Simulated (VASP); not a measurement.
Method: rev-vdW-DF2, VASP's PBE PAW potentials (set 64) (plane waves; VASP).

Input for VASP

File POSCAR:
```
Au
1.0
  0.0000000000   2.0191164025   2.0191164025
  2.0191164025   0.0000000000   2.0191164025
  2.0191164025   2.0191164025   0.0000000000
Au
1
Cartesian
  0.0000000000   0.0000000000   0.0000000000
```

### KPOINTS
```
K-points
0
gamma
15 15 15
```

### INCAR
```
SYSTEM = Au
PREC = Accurate
ENCUT = 520
EDIFF = 1E-7
NELM = 100
ALGO = Normal
LREAL = .FALSE.
LASPH = .TRUE.
ISMEAR = 1
SIGMA = 0.1
GGA = MK
PARAM1 = 0.1234568
PARAM2 = 0.7114
ZAB_VDW = -1.8867
LUSE_VDW = .TRUE.
AGGAC = 0.0
LMAXMIX = 6
LWAVE = .FALSE.
LCHARG = .FALSE.
ISIF = 2
```

POTCAR, in this order: Au (PBE.64 set). Program: vasp_std.

Output

File OSZICAR:
```
       N       E                     dE             d eps       ncg     rms          rms(c)
DAV:   1     0.444910615592E+02    0.44491E+02   -0.58827E+03  2416   0.110E+03
DAV:   2    -0.929848336654E+00   -0.45421E+02   -0.42253E+02  2247   0.200E+02
DAV:   3    -0.127939189210E+01   -0.34954E+00   -0.34940E+00  2629   0.187E+01
DAV:   4    -0.128031464219E+01   -0.92275E-03   -0.92273E-03  2491   0.974E-01
DAV:   5    -0.128031997881E+01   -0.53366E-05   -0.53370E-05  2412   0.713E-02    0.104E+01
DAV:   6    -0.101420298296E+01    0.26612E+00   -0.82236E-01  2193   0.895E+00    0.643E+00
DAV:   7    -0.991146318097E+00    0.23057E-01   -0.87982E-02  2325   0.288E+00    0.285E+00
DAV:   8    -0.988278802406E+00    0.28675E-02   -0.28366E-03  2279   0.605E-01    0.269E-01
DAV:   9    -0.988266075495E+00    0.12727E-04   -0.17073E-05  2370   0.478E-02    0.135E-02
DAV:  10    -0.988270503078E+00   -0.44276E-05   -0.22208E-06  2383   0.188E-02    0.217E-03
DAV:  11    -0.988270488403E+00    0.14675E-07   -0.39859E-08  1699   0.200E-03
   1 F= -.98827049E+00 E0= -.98814322E+00  d E =-.381817E-03
```

**OUTCAR**
```
------------------------ aborting loop because EDIFF is reached ----------------------------------------
  FORCE on cell =-STRESS in cart. coord.  units (eV):
  Direction    XX          YY          ZZ          XY          YZ          ZX
  --------------------------------------------------------------------------------------
  Total        1.1837087      1.1837087      1.1837087      0.0000000      0.0000000     -0.0000000
  in kB      115.1970475    115.1970475    115.1970475      0.0000000      0.0000000     -0.0000000
  external PRESSURE =     115.1970475 kB  Pullay stress =       0.0000000 kB
  volume of cell :       16.46
      direct lattice vectors                 reciprocal lattice vectors
     0.000000000  2.019116402  2.019116402    -0.247633073  0.247633073  0.247633073
     2.019116402  0.000000000  2.019116402     0.247633073 -0.247633073  0.247633073
     2.019116402  2.019116402  0.000000000     0.247633073  0.247633073 -0.247633073
 POSITION                                       TOTAL-FORCE (eV/Angst)
 -----------------------------------------------------------------------------------
      0.00000      0.00000      0.00000        -0.000000      0.000000      0.000000
 -----------------------------------------------------------------------------------
    total drift:                                0.000000     -0.000000      0.000000
  FREE ENERGIE OF THE ION-ELECTRON SYSTEM (eV)
  ---------------------------------------------------
  free  energy   TOTEN  =        -0.9882704884 eV

  energy  without entropy=       -0.9878886716  energy(sigma->0) =       -0.98814322
```
(Selected blocks of OUTCAR.)

### OUTCAR
```
 val. band max:       10.1310675687   @ k =   0.4667   0.2667   0.0000

 cond. band min:      10.1511447230   @ k =   0.4667   0.4000   0.0000


 Fermi energy:        10.1496339820

 k-point     1 :       0.0000    0.0000    0.0000
  band No.  band energies     occupation
      1      -0.2930      2.00000
      2       5.0577      2.00000
      3       5.0577      2.00000
      4       5.0577      2.00000
      5       6.6684      2.00000
      6       6.6684      2.00000
      7      24.5359      0.00000
      8      28.6309      0.00000
      9      28.6309      0.00000

 k-point     2 :       0.0667    0.0000    0.0000
  band No.  band energies     occupation
      1      -0.1329      2.00000
      2       5.0040      2.00000
      3       5.1140      2.00000
      4       5.1140      2.00000
      5       6.6425      2.00000
      6       6.6425      2.00000
      7      24.7335      0.00000
      8      27.6680      0.00000
      9      28.8313      0.00000

 k-point     3 :       0.1333    0.0000    0.0000
  band No.  band energies     occupation
      1       0.3276      2.00000
      2       4.8796      2.00000
      3       5.2496      2.00000
      4       5.2496      2.00000
      5       6.6022      2.00000
      6       6.6022      2.00000
      7      25.0661      0.00000
      8      25.8800      0.00000
      9      29.3856      0.00000

 k-point     4 :       0.2000    0.0000    0.0000
  band No.  band energies     occupation
      1       1.0108      2.00000
      2       4.8027      2.00000
      3       5.3577      2.00000
      4       5.3577      2.00000
      5       6.6618      2.00000
      6       6.6618      2.00000
      7      23.2487      0.00000
      8      25.7910      0.00000
      9      30.0890      0.00000

 k-point     5 :       0.2667    0.0000    0.0000
  band No.  band energies     occupation
      1       1.7192      2.00000
      2       5.0100      2.00000
      3       5.3332      2.00000
...
```

Unless said otherwise, spin-orbit coupling is left out, though it shifts the bands of the heavy elements here.

The compound is Au in the fcc structure. This cell is one point of a volume scan, at 0.94 of the reference volume.
